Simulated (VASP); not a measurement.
VASP ran on this input.

**INCAR**
```
SYSTEM = CoSi2
PREC = Accurate
ENCUT = 180
EDIFF = 1E-6
NELM = 100
ALGO = Normal
LREAL = .FALSE.
LASPH = .TRUE.
ISMEAR = 1
SIGMA = 0.1
GGA = PE
LMAXMIX = 4
LWAVE = .FALSE.
LCHARG = .FALSE.
ISIF = 3
IBRION = 2
NSW = 40
EDIFFG = -0.01
```

File KPOINTS:
```
Automatic mesh
0
Gamma
7 7 7
0 0 0
```

### POSCAR
```
CoSi2
1
    0.0000000000     2.7336000000     2.7336000000
    2.7336000000     0.0000000000     2.7336000000
    2.7336000000     2.7336000000     0.0000000000
Co Si
1 2
Direct
  0.0000000000   0.0000000000   0.0000000000
  0.2500000000   0.2500000000   0.2500000000
  0.7500000000   0.7500000000   0.7500000000
```

POTCAR, in this order: Co Si (PBE.64 set). Program: vasp_std.

The resulting files:

standard output:
```
...
DAV:   4     0.142528339128E+02    0.44725E+01   -0.12788E+01   716   0.784E+01    0.166E+01
DAV:   5     0.151016950800E+02    0.84886E+00   -0.92766E-01   544   0.916E+00    0.529E+00
DAV:   6     0.154570722225E+02    0.35538E+00   -0.64114E-01   584   0.259E+01    0.114E+00
DAV:   7     0.154568981823E+02   -0.17404E-03   -0.35798E-02   568   0.334E+00    0.898E-01
DAV:   8     0.154565911348E+02   -0.30705E-03   -0.53630E-03   552   0.888E-01    0.558E-01
DAV:   9     0.154569611551E+02    0.37002E-03   -0.96717E-04   564   0.735E-01    0.136E-01
DAV:  10     0.154569668810E+02    0.57259E-05   -0.43568E-05   520   0.702E-02    0.321E-02
DAV:  11     0.154569664108E+02   -0.47018E-06   -0.10022E-06   372   0.148E-02
   2 F= 0.15456966E+02 E0= 0.15456995E+02  d E =0.337125E+02
 trial-energy change:   33.712497  1 .order   36.864736  -14.249742   87.979214
 step:   0.1649(harm=  0.1394)  dis= 0.00000  next Energy=   -19.444285 (dE=-0.119E+01)
 bond charge predicted
       N       E                     dE             d eps       ncg     rms          rms(c)
DAV:   1    -0.797530939387E+02   -0.95210E+02   -0.12274E+03   480   0.491E+02    0.498E+01
DAV:   2    -0.396775561051E+02    0.40076E+02   -0.40679E+02   592   0.192E+02    0.282E+01
DAV:   3    -0.293333301217E+02    0.10344E+02   -0.13665E+02   512   0.161E+02    0.397E+01
DAV:   4    -0.281888001792E+02    0.11445E+01   -0.66922E+00   524   0.256E+01    0.372E+01
DAV:   5    -0.287208355716E+02   -0.53204E+00   -0.28812E+00   536   0.283E+01    0.284E+01
DAV:   6    -0.200702036097E+02    0.86506E+01   -0.14187E+01   636   0.772E+01    0.743E+00
DAV:   7    -0.200350187286E+02    0.35185E-01   -0.98425E-01   512   0.877E+00    0.637E+00
DAV:   8    -0.199268880014E+02    0.10813E+00   -0.80159E-02   536   0.340E+00    0.543E+00
DAV:   9    -0.197547454437E+02    0.17214E+00   -0.17153E-01   516   0.571E+00    0.310E+00
DAV:  10    -0.196886694106E+02    0.66076E-01   -0.16743E-01   532   0.466E+00    0.394E-01
DAV:  11    -0.196891211039E+02   -0.45169E-03   -0.69977E-03   616   0.108E+00    0.213E-01
DAV:  12    -0.196887140983E+02    0.40701E-03   -0.18099E-03   584   0.644E-01    0.962E-02
DAV:  13    -0.196886940397E+02    0.20059E-04   -0.55964E-05   544   0.639E-02    0.326E-02
DAV:  14    -0.196886945405E+02   -0.50081E-06   -0.46906E-06   524   0.182E-02
   3 F= -.19688695E+02 E0= -.19687986E+02  d E =-.143316E+01
 curvature:  -0.07 expect dE=-0.426E-01 dE for cont linesearch -0.426E-01
 ZBRENT: interpolating
 opt :   0.1920  next Energy=   -19.728763 (dE=-0.147E+01)
 bond charge predicted
       N       E                     dE             d eps       ncg     rms          rms(c)
DAV:   1    -0.198377731690E+02   -0.14908E+00   -0.11417E+00   528   0.160E+01    0.282E+00
DAV:   2    -0.199880262970E+02   -0.15025E+00   -0.20185E+00   560   0.231E+01    0.405E+00
DAV:   3    -0.197512013970E+02    0.23682E+00   -0.97158E-01   556   0.169E+01    0.562E-01
DAV:   4    -0.197477402884E+02    0.34611E-02   -0.22426E-02   504   0.133E+00    0.171E-01
DAV:   5    -0.197475192948E+02    0.22099E-03   -0.63784E-04   620   0.326E-01    0.735E-02
DAV:   6    -0.197474754435E+02    0.43851E-04   -0.10321E-04   624   0.146E-01    0.123E-02
DAV:   7    -0.197474733415E+02    0.21021E-05   -0.11761E-05   532   0.416E-02    0.506E-03
DAV:   8    -0.197474730430E+02    0.29842E-06   -0.33023E-07   264   0.641E-03
   4 F= -.19747473E+02 E0= -.19746802E+02  d E =-.149194E+01
 curvature:  -0.07 expect dE=-0.627E-02 dE for cont linesearch -0.627E-02
 ZBRENT: interpolating
 opt :   0.2095  next Energy=   -19.757845 (dE=-0.150E+01)
 bond charge predicted
       N       E                     dE             d eps       ncg     rms          rms(c)
DAV:   1    -0.197959770187E+02   -0.48504E-01   -0.48149E-01   528   0.105E+01    0.182E+00
DAV:   2    -0.198543053506E+02   -0.58328E-01   -0.84175E-01   556   0.151E+01    0.251E+00
DAV:   3    -0.197596140703E+02    0.94691E-01   -0.38745E-01   552   0.107E+01    0.336E-01
DAV:   4    -0.197582984053E+02    0.13157E-02   -0.83053E-03   496   0.733E-01    0.117E-01
DAV:   5    -0.197581825929E+02    0.11581E-03   -0.30457E-04   624   0.242E-01    0.481E-02
DAV:   6    -0.197581683665E+02    0.14226E-04   -0.60629E-05   660   0.114E-01    0.876E-03
DAV:   7    -0.197581667398E+02    0.16266E-05   -0.84803E-06   516   0.417E-02    0.352E-03
DAV:   8    -0.197581665830E+02    0.15679E-06   -0.20748E-07   252   0.343E-03
   5 F= -.19758167E+02 E0= -.19757543E+02  d E =-.150264E+01
 curvature:  -0.11 expect dE=-0.233E-07 dE for cont linesearch -0.233E-07
 trial: gam=-0.00012 g(F)=  0.196E-44 g(S)=  0.215E-06 ort = 0.175E-02 (trialstep = 0.842E+00)
 search vector abs. value=  0.100E-09
 reached required accuracy - stopping structural energy minimisation
```

**OUTCAR**
```
------------------------ aborting loop because EDIFF is reached ----------------------------------------
  FORCE on cell =-STRESS in cart. coord.  units (eV):
  Direction    XX          YY          ZZ          XY          YZ          ZX
  --------------------------------------------------------------------------------------
  Total       -0.0021128     -0.0021128     -0.0021128     -0.0000000      0.0000000     -0.0000000
  in kB       -0.0990948     -0.0990948     -0.0990948     -0.0000000      0.0000000     -0.0000000
  external PRESSURE =      -0.0990948 kB  Pullay stress =       0.0000000 kB
  volume of cell :       34.16
      direct lattice vectors                 reciprocal lattice vectors
    -0.000000000  2.575312121  2.575312121    -0.194151224  0.194151224  0.194151224
     2.575312121  0.000000000  2.575312121     0.194151224 -0.194151224  0.194151224
     2.575312121  2.575312121 -0.000000000     0.194151224  0.194151224 -0.194151224
 POSITION                                       TOTAL-FORCE (eV/Angst)
 -----------------------------------------------------------------------------------
      0.00000      0.00000     -0.00000         0.000000     -0.000000     -0.000000
      1.28766      1.28766      1.28766         0.000000     -0.000000     -0.000000
      3.86297      3.86297      3.86297        -0.000000      0.000000      0.000000
 -----------------------------------------------------------------------------------
    total drift:                                0.000000      0.000000     -0.000000
  FREE ENERGIE OF THE ION-ELECTRON SYSTEM (eV)
  ---------------------------------------------------
  free  energy   TOTEN  =       -19.7581665830 eV

  energy  without entropy=      -19.7562957080  energy(sigma->0) =      -19.75754296

 reached required accuracy - stopping structural energy minimisation
```
(Selected blocks of OUTCAR.)

Task: From input and log, find the fault in this run and mend it.

Result: The cause: ENCUT is too low for a cell relaxation, so Pulay stress biases the volume. The run ends without an error. Against the sound run, the energy per atom (σ→0) falls by 0.151 eV/atom; the volume shrinks by 11 %. To mend it, set ENCUT = 400.

The mended run (PBE GGA, plane waves, VASP's PBE PAW potentials (set 64)) converges, and its OSZICAR ends with
```
   3 F= -.19304494E+02 E0= -.19303906E+02  d E =-.760417E-01
```

The compound is CoSi2 in the fluorite structure. The run is not spin-polarised, so no magnetic state was tried. The electron count is odd and the run is not spin-polarised, which forces a metal.
